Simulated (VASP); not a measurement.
Computed with revPBE GGA, VASP's PBE PAW potentials (set 64) (plane waves; VASP 6.6.1).

Input for VASP

POSCAR:
```
As
1
    6.0262360507    -1.8243329507     0.7576883450
    6.0262360507     1.8243329507     0.7576883450
    5.0943316748     0.0000000000     3.7769806777
As
2
Direct
  0.2050111934   0.2050111934   0.2050111935
  0.7949888066   0.7949888066   0.7949888065
```

File KPOINTS:
```
K-points
0
G
  8 8 8
0 0 0
```

**INCAR**
```
ALGO = Normal
EDIFF = 1E-6
EDIFFG = -0.01
ENCUT = 520
GGA = RE
IBRION = 2
ISIF = 3
ISMEAR = 0
LASPH = T
LCHARG = F
LMAXMIX = 4
LREAL = F
LWAVE = F
NELM = 100
NSW = 60
PREC = Accurate
SIGMA = 0.05
SYSTEM = As
```

POTCAR, in this order: As (PBE.64 set). Program: vasp_std.

The run wrote:

### OUTCAR
```
 ion  position               nearest neighbor table
   1  0.205  0.205  0.205-   2 2.52   2 2.52   2 2.52
   2  0.795  0.795  0.795-   1 2.52   1 2.52   1 2.52
  LATTYP: Found a trigonal (rhomboedric) cell.
 ALAT       =     6.3417508057
 COS(alpha) =     0.8344916627
 Subroutine PRICEL returns:
 Original cell was already a primitive cell.
 Subroutine GETGRP returns: Found 12 space group operations
The static configuration has the point symmetry D_3d.
The dynamic configuration has the point symmetry D_3d.
 Subroutine INISYM returns: Found 12 space group operations
 Subroutine IBZKPT returns following result:
 Found     65 irreducible k-points:

 Following reciprocal coordinates:
            Coordinates               Weight
  0.000000  0.000000  0.000000      1.000000
  0.125000  0.000000  0.000000      6.000000
  0.250000  0.000000  0.000000      6.000000
  0.375000 -0.000000 -0.000000      6.000000
  0.500000  0.000000  0.000000      3.000000
  0.125000  0.125000  0.000000      6.000000
  0.250000  0.125000  0.000000     12.000000
  0.375000  0.125000  0.000000     12.000000
  0.500000  0.125000  0.000000     12.000000
 -0.375000  0.125000  0.000000     12.000000
 -0.250000  0.125000  0.000000     12.000000
 -0.125000  0.125000  0.000000      6.000000
  0.250000  0.250000  0.000000      6.000000
  0.375000  0.250000 -0.000000     12.000000
  0.500000  0.250000  0.000000     12.000000
 -0.375000  0.250000  0.000000     12.000000
 -0.250000  0.250000  0.000000      6.000000
  0.375000  0.375000 -0.000000      6.000000
  0.500000  0.375000 -0.000000     12.000000
 -0.375000  0.375000  0.000000      6.000000
  0.500000  0.500000  0.000000      3.000000
  0.125000  0.125000  0.125000      2.000000
  0.250000  0.125000  0.125000      6.000000
  0.375000  0.125000  0.125000      6.000000
  0.500000  0.125000  0.125000      6.000000
 -0.375000  0.125000  0.125000      6.000000
 -0.250000  0.125000  0.125000      6.000000
 -0.125000  0.125000  0.125000      6.000000
  0.250000  0.250000  0.125000      6.000000
  0.375000  0.250000  0.125000     12.000000
  0.500000  0.250000  0.125000     12.000000
 -0.375000  0.250000  0.125000     12.000000
 -0.250000  0.250000  0.125000     12.000000
 -0.125000  0.250000  0.125000     12.000000
  0.375000  0.375000  0.125000      6.000000
  0.500000  0.375000  0.125000     12.000000
 -0.375000  0.375000  0.125000     12.000000
 -0.250000  0.375000  0.125000     12.000000
 -0.125000  0.375000  0.125000     12.000000
  0.500000  0.500000  0.125000      6.000000
   k-points           NKPTS =     65   k-points in BZ     NKDIM =     65   number of bands    NBANDS=      9
   number of dos      NEDOS =    301   number of ions     NIONS =      2
   total plane-waves  NPLWV = 110592
   dimension x,y,z NGX =    48 NGY =   48 NGZ =   48
   dimension x,y,z NGXF=    96 NGYF=   96 NGZF=   96
   ions per type =               2
   PREC   = accura    normal or accurate (medium, high low for compatibility)
   ISTART =      0    job   : 0-new  1-cont  2-samecut
   ICHARG =      2    charge: 1-file 2-atom 10-const
   ISPIN  =      1    spin polarized calculation?
   LNONCOLLINEAR =      F non collinear calculations
   LSORBIT =      F    spin-orbit coupling
   INIWAV =      1    electr: 0-lowe 1-rand  2-diag
   ENCUT  =  520.0 eV  38.22 Ry    6.18 a.u.  11.79 11.79 11.79*2*pi/ulx,y,z
   NELM   =    100;   NELMIN=  2; NELMDL= -5     # of ELM steps
   EDIFF  = 0.1E-05   stopping-criterion for ELM
   LREAL  =      F    real-space projection
   NLSPLINE    = F    spline interpolate recip. space projectors
...
```

File OSZICAR:
```
...
DAV:   2    -0.883769522375E+01    0.22417E-02   -0.43930E-03  1175   0.437E-01    0.118E-01
DAV:   3    -0.883639262082E+01    0.13026E-02   -0.40591E-03  1203   0.329E-01    0.329E-02
DAV:   4    -0.883636258093E+01    0.30040E-04   -0.14072E-04  1585   0.818E-02    0.274E-02
DAV:   5    -0.883633271272E+01    0.29868E-04   -0.51177E-05  1222   0.534E-02    0.697E-03
DAV:   6    -0.883633173094E+01    0.98178E-06   -0.30164E-06  1427   0.163E-02
  12 F= -.88363317E+01 E0= -.88363317E+01  d E =-.129972E-02
       N       E                     dE             d eps       ncg     rms          rms(c)
DAV:   1    -0.885143681113E+01   -0.15104E-01   -0.55420E-01  1174   0.395E+00    0.393E-01
DAV:   2    -0.884282485422E+01    0.86120E-02   -0.17192E-02  1173   0.865E-01    0.233E-01
DAV:   3    -0.883768064333E+01    0.51442E-02   -0.15330E-02  1205   0.638E-01    0.643E-02
DAV:   4    -0.883757131144E+01    0.10933E-03   -0.56401E-04  1593   0.160E-01    0.537E-02
DAV:   5    -0.883747893616E+01    0.92375E-04   -0.21597E-04  1201   0.107E-01    0.145E-02
DAV:   6    -0.883747652957E+01    0.24066E-05   -0.13651E-05  1406   0.350E-02    0.892E-03
DAV:   7    -0.883747548948E+01    0.10401E-05   -0.83517E-06  1203   0.271E-02    0.152E-03
DAV:   8    -0.883747547364E+01    0.15844E-07   -0.58044E-07  1168   0.658E-03
  13 F= -.88374755E+01 E0= -.88374755E+01  d E =-.244346E-02
       N       E                     dE             d eps       ncg     rms          rms(c)
DAV:   1    -0.888957711004E+01   -0.52102E-01   -0.21268E+00  1177   0.769E+00    0.763E-01
DAV:   2    -0.885787562008E+01    0.31701E-01   -0.66506E-02  1174   0.170E+00    0.456E-01
DAV:   3    -0.883791208063E+01    0.19964E-01   -0.54143E-02  1210   0.120E+00    0.123E-01
DAV:   4    -0.883740428715E+01    0.50779E-03   -0.23599E-03  1599   0.311E-01    0.104E-01
DAV:   5    -0.883726733269E+01    0.13695E-03   -0.91048E-04  1194   0.199E-01    0.304E-02
DAV:   6    -0.883728388248E+01   -0.16550E-04   -0.76182E-05  1263   0.806E-02    0.174E-02
DAV:   7    -0.883727505680E+01    0.88257E-05   -0.45809E-05  1293   0.602E-02    0.353E-03
DAV:   8    -0.883727523987E+01   -0.18307E-06   -0.28894E-06  1379   0.150E-02
  14 F= -.88372752E+01 E0= -.88372752E+01  d E =-.224323E-02
       N       E                     dE             d eps       ncg     rms          rms(c)
DAV:   1    -0.885633642703E+01   -0.19061E-01   -0.74399E-01  1181   0.461E+00    0.458E-01
DAV:   2    -0.884509377394E+01    0.11243E-01   -0.22537E-02  1175   0.973E-01    0.267E-01
DAV:   3    -0.883907357108E+01    0.60202E-02   -0.22372E-02  1258   0.769E-01    0.790E-02
DAV:   4    -0.883847198785E+01    0.60158E-03   -0.77859E-04  1431   0.191E-01    0.658E-02
DAV:   5    -0.883781230311E+01    0.65968E-03   -0.43596E-04  1418   0.108E-01    0.155E-02
DAV:   6    -0.883777555584E+01    0.36747E-04   -0.24413E-05  1646   0.300E-02    0.128E-02
DAV:   7    -0.883777243526E+01    0.31206E-05   -0.66995E-06  1327   0.213E-02    0.176E-03
DAV:   8    -0.883777276951E+01   -0.33425E-06   -0.51993E-07  1002   0.544E-03
  15 F= -.88377728E+01 E0= -.88377728E+01  d E =-.274076E-02
       N       E                     dE             d eps       ncg     rms          rms(c)
DAV:   1    -0.883789097261E+01   -0.11854E-03   -0.45973E-03  1181   0.360E-01    0.360E-02
DAV:   2    -0.883782024196E+01    0.70731E-04   -0.14002E-04  1173   0.774E-02    0.212E-02
DAV:   3    -0.883777884724E+01    0.41395E-04   -0.13201E-04  1194   0.590E-02    0.600E-03
DAV:   4    -0.883777701754E+01    0.18297E-05   -0.44785E-06  1571   0.145E-02    0.503E-03
DAV:   5    -0.883777499502E+01    0.20225E-05   -0.18637E-06  1311   0.874E-03    0.132E-03
DAV:   6    -0.883777476909E+01    0.22592E-06   -0.10839E-07   748   0.265E-03
  16 F= -.88377748E+01 E0= -.88377748E+01  d E =-.274276E-02
       N       E                     dE             d eps       ncg     rms          rms(c)
DAV:   1    -0.883784698256E+01   -0.71988E-04   -0.31470E-03  1176   0.302E-01    0.275E-02
DAV:   2    -0.883781223028E+01    0.34752E-04   -0.94126E-05  1174   0.652E-02    0.155E-02
DAV:   3    -0.883779030985E+01    0.21920E-04   -0.60764E-05  1191   0.404E-02    0.444E-03
DAV:   4    -0.883778858105E+01    0.17288E-05   -0.42585E-06  1562   0.124E-02    0.365E-03
DAV:   5    -0.883778746490E+01    0.11162E-05   -0.10166E-06  1243   0.652E-03    0.958E-04
DAV:   6    -0.883778733429E+01    0.13061E-06   -0.52049E-08   692   0.173E-03
  17 F= -.88377873E+01 E0= -.88377873E+01  d E =-.125652E-04
       N       E                     dE             d eps       ncg     rms          rms(c)
DAV:   1    -0.883835700919E+01   -0.56954E-03   -0.28319E-02  1176   0.904E-01    0.824E-02
DAV:   2    -0.883804617722E+01    0.31083E-03   -0.84859E-04  1174   0.196E-01    0.466E-02
DAV:   3    -0.883785038096E+01    0.19580E-03   -0.53545E-04  1191   0.120E-01    0.134E-02
DAV:   4    -0.883783497610E+01    0.15405E-04   -0.39528E-05  1587   0.374E-02    0.109E-02
DAV:   5    -0.883782423191E+01    0.10744E-04   -0.91198E-06  1296   0.198E-02    0.292E-03
DAV:   6    -0.883782330857E+01    0.92334E-06   -0.49261E-07  1388   0.530E-03
  18 F= -.88378233E+01 E0= -.88378233E+01  d E =-.485395E-04
       N       E                     dE             d eps       ncg     rms          rms(c)
DAV:   1    -0.883999532648E+01   -0.21711E-02   -0.11243E-01  1177   0.180E+00    0.164E-01
DAV:   2    -0.883877222527E+01    0.12231E-02   -0.33733E-03  1175   0.391E-01    0.928E-02
DAV:   3    -0.883799381312E+01    0.77841E-03   -0.20690E-03  1190   0.236E-01    0.268E-02
DAV:   4    -0.883793170992E+01    0.62103E-04   -0.16331E-04  1579   0.752E-02    0.217E-02
DAV:   5    -0.883789080735E+01    0.40903E-04   -0.36570E-05  1300   0.403E-02    0.592E-03
DAV:   6    -0.883788730590E+01    0.35015E-05   -0.20770E-06  1587   0.111E-02    0.402E-03
DAV:   7    -0.883788569255E+01    0.16134E-05   -0.18751E-06  1257   0.116E-02    0.754E-04
DAV:   8    -0.883788557462E+01    0.11793E-06   -0.12691E-07   710   0.285E-03
  19 F= -.88378856E+01 E0= -.88378856E+01  d E =-.110806E-03
       N       E                     dE             d eps       ncg     rms          rms(c)
DAV:   1    -0.884617382929E+01   -0.82881E-02   -0.44383E-01  1179   0.357E+00    0.326E-01
DAV:   2    -0.884146748852E+01    0.47063E-02   -0.13371E-02  1175   0.779E-01    0.184E-01
DAV:   3    -0.883839914521E+01    0.30683E-02   -0.76550E-03  1196   0.455E-01    0.540E-02
DAV:   4    -0.883813441485E+01    0.26473E-03   -0.71043E-04  1571   0.153E-01    0.427E-02
DAV:   5    -0.883799834507E+01    0.13607E-03   -0.14702E-04  1265   0.818E-02    0.121E-02
DAV:   6    -0.883798526999E+01    0.13075E-04   -0.95487E-06  1498   0.250E-02    0.794E-03
DAV:   7    -0.883797878468E+01    0.64853E-05   -0.86379E-06  1261   0.245E-02    0.155E-03
DAV:   8    -0.883797854398E+01    0.24070E-06   -0.57417E-07  1307   0.596E-03
  20 F= -.88379785E+01 E0= -.88379785E+01  d E =-.203775E-03
       N       E                     dE             d eps       ncg     rms          rms(c)
DAV:   1    -0.883872426334E+01   -0.74548E-03   -0.65937E-02  1178   0.141E+00    0.115E-01
DAV:   2    -0.883840331941E+01    0.32094E-03   -0.19475E-03  1179   0.301E-01    0.571E-02
DAV:   3    -0.883814320043E+01    0.26012E-03   -0.54475E-04  1193   0.124E-01    0.204E-02
DAV:   4    -0.883809728392E+01    0.45917E-04   -0.12833E-04  1494   0.596E-02    0.131E-02
DAV:   5    -0.883807788976E+01    0.19394E-04   -0.13552E-05  1339   0.236E-02    0.318E-03
DAV:   6    -0.883807562319E+01    0.22666E-05   -0.91331E-07  1559   0.641E-03    0.261E-03
DAV:   7    -0.883807437544E+01    0.12477E-05   -0.10037E-06  1311   0.765E-03    0.535E-04
DAV:   8    -0.883807428993E+01    0.85518E-07   -0.57627E-08   700   0.178E-03
  21 F= -.88380743E+01 E0= -.88380743E+01  d E =-.957459E-04
```

### OUTCAR
```
------------------------ aborting loop because EDIFF is reached ----------------------------------------
  FORCE on cell =-STRESS in cart. coord.  units (eV):
  Direction    XX          YY          ZZ          XY          YZ          ZX
  --------------------------------------------------------------------------------------
  Total        0.0096392      0.0167782      0.0160981      0.0000000      0.0000000     -0.0022035
  in kB        0.1802659      0.3137751      0.3010564      0.0000000      0.0000000     -0.0412076
  external PRESSURE =       0.2650325 kB  Pullay stress =       0.0000000 kB
  volume of cell :       85.67
      direct lattice vectors                 reciprocal lattice vectors
     7.449135580 -1.819344268  1.199880275     0.089423748 -0.274824292 -0.138455167
     7.449135580  1.819344268  1.199880275     0.089423748  0.274824292 -0.138455167
     6.519779421 -0.000000000  4.210916248    -0.050961731  0.000000000  0.316382272
 POSITION                                       TOTAL-FORCE (eV/Angst)
 -----------------------------------------------------------------------------------
      4.23584     -0.00000      1.30739         0.001913     -0.000000      0.000591
     17.18221     -0.00000      5.30329        -0.001913      0.000000     -0.000591
 -----------------------------------------------------------------------------------
    total drift:                                0.000000     -0.000000      0.000000
  FREE ENERGIE OF THE ION-ELECTRON SYSTEM (eV)
  ---------------------------------------------------
  free  energy   TOTEN  =        -8.8380742899 eV

  energy  without entropy=       -8.8380742899  energy(sigma->0) =       -8.83807429

 reached required accuracy - stopping structural energy minimisation
```
(Selected blocks of OUTCAR.)

CONTCAR:
```
As
   1.00000000000000
     7.4491355802001351   -1.8193442675014677    1.1998802748430986
     7.4491355802001351    1.8193442675014677    1.1998802748430986
     6.5197794209776792   -0.0000000000000000    4.2109162483641960
  As
     2
Direct
     0.1977695940703548    0.1977695940703548    0.1977695941788940
     0.8022304059296450    0.8022304059296450    0.8022304058211059
```

Energy and stress use the plane-wave basis of the starting cell.

The compound is As in the a7 structure. This run relaxes it with revPBE and no dispersion correction, and the layers drift apart: the cell grows from 68.96 to 85.67 Å^3 while the energy hardly changes. The end structure is a stack of nearly separate layers, not bulk grey arsenic, and its volume is only loosely fixed. Symmetry was kept, so distortions that lower it aren't found. The start is the result of an earlier pass.
